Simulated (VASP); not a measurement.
Si (a cell with a defect): single point with PBE

The system is Si (a cell with a defect).

```
CELL_PARAMETERS angstrom
0.00000 5.43000 5.43000
5.43000 0.00000 5.43000
5.43000 5.43000 0.00000
ATOMIC_POSITIONS crystal
Si 0.00054 0.99884 0.00043
Si 0.12216 0.12807 0.12180
Si 0.99456 0.00195 0.50193
Si 0.12248 0.12812 0.62813
Si 0.00034 0.50033 0.00033
Si 0.12490 0.62498 0.12501
Si 0.00050 0.50043 0.49888
Si 0.12208 0.62184 0.62809
Si 0.50232 0.00227 0.99369
Si 0.62824 0.12826 0.12217
Si 0.50276 0.00261 0.50252
Si 0.62591 0.12537 0.62510
Si 0.49875 0.50055 0.00050
Si 0.62804 0.62207 0.12194
Si 0.50221 0.49398 0.50214
Si 0.62819 0.62229 0.62821
Si 0.37586 0.87535 0.37510
```

```json
{
  "Program": "VASP 6.6.1",
  "Task": "single point",
  "Functional": "PBE",
  "Potentials or basis": "VASP PAW PBE potentials, release 64 (Si)",
  "Cutoff": "520 eV",
  "k mesh": "2 × 2 × 2",
  "Occupations": "gaussian, width 0.05 eV",
  "Spin": "no spin polarisation"
}
```

* Pressure: 5.3 GPa
* Largest force: 0.028 eV/Å
* Band gap on the k mesh: zero (band 34 reaches 6.93 eV, above the bottom of band 35 at 6.67 eV)

Forces on the atoms (eV/Å):
```
Si  -0.015  0.013 -0.015
Si   0.003  0.023  0.002
Si   0.011 -0.007 -0.007
Si  -0.014 -0.004 -0.003
Si   0.018  0.016  0.015
Si   0.001  0.002  0.002
Si  -0.016 -0.016  0.012
Si   0.002  0.002  0.025
Si   0.000  0.000  0.004
Si  -0.004 -0.002 -0.015
Si  -0.010 -0.010 -0.009
Si   0.000  0.001  0.002
Si   0.013 -0.014 -0.014
Si   0.019  0.004  0.003
Si  -0.003  0.007 -0.002
Si  -0.004 -0.014 -0.002
Si   0.000  0.001  0.002
```

Levels at points of the mesh, in eV from the Fermi level:
| k point | band 30 | band 31 | band 32 | band 33 | band 34 | band 35 | band 36 | band 37 | band 38 | band 39 |
| --- | --- | --- | --- | --- | --- | --- | --- | --- | --- | --- |
| (0.00, 0.00, 0.00) | -1.75 | -0.82 | -0.82 | -0.82 | -0.24 | -0.24 | -0.23 | 0.09 | 0.09 | 0.41 |
| (0.50, 0.00, 0.00) | -1.58 | -1.57 | -1.43 | -1.43 | -0.35 | 0.53 | 0.54 | 0.90 | 0.90 | 1.29 |
| (0.00, 0.50, 0.00) | -1.58 | -1.57 | -1.43 | -1.43 | -0.35 | 0.53 | 0.54 | 0.90 | 0.90 | 1.29 |
| (0.00, 0.00, 0.50) | -1.58 | -1.57 | -1.43 | -1.43 | -0.35 | 0.53 | 0.54 | 0.90 | 0.90 | 1.29 |
| (0.50, 0.50, 0.50) | -1.58 | -1.57 | -1.43 | -1.43 | -0.34 | 0.54 | 0.54 | 0.89 | 0.90 | 1.29 |
| (0.50, 0.50, 0.00) | -2.02 | -2.02 | -1.89 | -0.99 | 0.02 | 0.72 | 1.02 | 1.03 | 1.15 | 1.90 |
| (0.00, 0.50, 0.50) | -2.02 | -2.02 | -1.89 | -0.99 | 0.02 | 0.72 | 1.02 | 1.03 | 1.15 | 1.90 |
| (0.50, 0.00, 0.50) | -2.02 | -2.02 | -1.89 | -0.99 | 0.02 | 0.72 | 1.02 | 1.03 | 1.15 | 1.90 |

Wall time 3 min on 1 thread of Intel(R) Xeon(R) Platinum 8375C CPU @ 2.90GHz (Ice Lake) (shared host), peak memory 0.47 GiB.

Caveat: the k points lie up to 0.50 Å⁻¹ apart.
